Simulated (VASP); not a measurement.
A convergence study with VASP on Cu (fcc): a few settings are varied, all else stays as given below, so the limit is that of these other settings. The cell's lengths are 1 % over those of the tabulated start, so it is off equilibrium.

```
Cu
1.0
    0.00000     1.82305     1.82305
    1.82305     0.00000     1.82305
    1.82305     1.82305     0.00000
Cu
1
Cartesian
  0.00000   0.00000   0.00000
```

Computed with LDA (Ceperley-Alder, Perdew-Zunger), VASP's LDA PAW potentials (set 64) (plane waves; VASP 6.6.1). The last row used: LREAL = Auto, 600 eV cut-off, 14×14×14 Γ-centred mesh, first-order Methfessel-Paxton smearing of 0.10 eV, potentials Cu.

```json
[
 {"setting": "ENCUT = 300, LREAL = .FALSE., PREC = Normal", "E (eV/atom)": "-4.6510", "pressure (GPa)": "-17.42", "plane waves": "153"},
 {"setting": "ENCUT = 400, LREAL = .FALSE., PREC = Normal", "E (eV/atom)": "-4.6513", "pressure (GPa)": "-15.33", "plane waves": "229"},
 {"setting": "ENCUT = 500, LREAL = .FALSE., PREC = Normal", "E (eV/atom)": "-4.6486", "pressure (GPa)": "-14.72", "plane waves": "331"},
 {"setting": "ENCUT = 600, LREAL = .FALSE., PREC = Normal", "E (eV/atom)": "-4.6488", "pressure (GPa)": "-14.58", "plane waves": "415"},
 {"setting": "ENCUT = 500, LREAL = .FALSE., PREC = Accurate", "E (eV/atom)": "(withheld)", "pressure (GPa)": "(withheld)", "plane waves": "331"},
 {"setting": "ENCUT = 600, LREAL = .FALSE., PREC = Accurate", "E (eV/atom)": "-4.6487", "pressure (GPa)": "-14.59", "plane waves": "415"},
 {"setting": "ENCUT = 300, LREAL = Auto, PREC = Normal", "E (eV/atom)": "(withheld)", "pressure (GPa)": "(withheld)", "plane waves": "153"},
 {"setting": "ENCUT = 400, LREAL = Auto, PREC = Normal", "E (eV/atom)": "-4.6517", "pressure (GPa)": "-15.33", "plane waves": "229"},
 {"setting": "ENCUT = 500, LREAL = Auto, PREC = Normal", "E (eV/atom)": "-4.6490", "pressure (GPa)": "-14.75", "plane waves": "331"},
 {"setting": "ENCUT = 600, LREAL = Auto, PREC = Normal", "E (eV/atom)": "-4.6490", "pressure (GPa)": "-14.63", "plane waves": "415"},
 {"setting": "ENCUT = 300, LREAL = Auto, PREC = Accurate", "E (eV/atom)": "-4.6516", "pressure (GPa)": "-17.48", "plane waves": "153"},
 {"setting": "ENCUT = 400, LREAL = Auto, PREC = Accurate", "E (eV/atom)": "-4.6517", "pressure (GPa)": "-15.38", "plane waves": "229"},
 {"setting": "ENCUT = 500, LREAL = Auto, PREC = Accurate", "E (eV/atom)": "-4.6488", "pressure (GPa)": "-14.78", "plane waves": "331"},
 {"setting": "ENCUT = 600, LREAL = Auto, PREC = Accurate", "E (eV/atom)": "-4.6492", "pressure (GPa)": "-14.62", "plane waves": "415"}
]
```

Problem. What belongs in the gaps?

Solution. 
- ENCUT = 500, LREAL = .FALSE., PREC = Accurate, E (eV/atom): -4.6485
- ENCUT = 500, LREAL = .FALSE., PREC = Accurate, pressure (GPa): -14.77
- ENCUT = 300, LREAL = Auto, PREC = Normal, E (eV/atom): -4.6518
- ENCUT = 300, LREAL = Auto, PREC = Normal, pressure (GPa): -17.44

Left out are rungs that failed or repeat a setting and relaxations that didn't move; long series are thinned to 24 rows.

The compound is Cu in the fcc structure. The cell was not relaxed at this level.
